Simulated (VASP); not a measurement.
VASP runs on Mo (bcc) share one base input (PBE GGA, plane waves, VASP's PBE PAW potentials (set 64)) and change the settings named in each case.

**POSCAR**
```
Mo
2.7522310
 -0.5790814797   0.5806242281   0.5723113358
  0.5790814797  -0.5806242281   0.5723113358
  0.5790814797   0.5806242281  -0.5723113358
Mo
1
Cart
  0.0000000000   0.0000000000   0.0000000000
```

**INCAR**
```
# general
SYSTEM  = Mo
PREC    = Accurate
ENCUT   = 400
LREAL   = .False.
LASPH   = .True.

# electronic loop
EDIFF   = 1E-6
NELM    = 100
ALGO    = Normal
LMAXMIX = 4

# smearing
ISMEAR  = 1
SIGMA   = 0.1

# functional
GGA     = PE

# ions
ISIF    = 2

# output
LWAVE   = .False.
LCHARG  = .False.
```

KPOINTS:
```
Automatic mesh
0
Gamma
15 15 15
0 0 0
```

POTCAR, in this order: Mo_sv (PBE.64 set). Program: vasp_std.

```
change                                                   E(σ→0) (eV/atom)  pressure (GPa)  −TS (eV)  irreducible k-points
-------------------------------------------------------  ----------------  --------------  --------  --------------------
base run                                                         -10.9270           -4.28   -0.0003                   512
KGAMMA = .FALSE., KSPACING = 0.2, KPOINTS file removed           -10.9313           -4.50    0.0000                  1575
KGAMMA = .FALSE., KSPACING = 0.6, KPOINTS file removed           -10.9506           -6.87   -0.0031                    27
KGAMMA = .TRUE., KSPACING = 0.5, KPOINTS file removed            -10.9925           -4.91    0.0007                    46
KGAMMA = .TRUE., KSPACING = 0.25, KPOINTS file removed                [?]             [?]       [?]                   280
KGAMMA = .FALSE., KSPACING = 0.16, KPOINTS file removed          -10.9319           -4.50   -0.0003                   864
```

Complete the blanks.

- KGAMMA = .TRUE., KSPACING = 0.25, KPOINTS file removed, E(σ→0) (eV/atom): -10.9437
- KGAMMA = .TRUE., KSPACING = 0.25, KPOINTS file removed, pressure (GPa): -4.69
- KGAMMA = .TRUE., KSPACING = 0.25, KPOINTS file removed, −TS (eV): -0.0004

Left out are runs that ran out of time, are held back, or changed the cell or the kind of run, fixed moments of cells without a moment, rows past the twelfth, gaps on odd meshes, pressures of charged cells and columns that move by less than the noise.

The compound is Mo in the bcc structure. The cell was not relaxed at this level, it is distorted from the ideal structure.
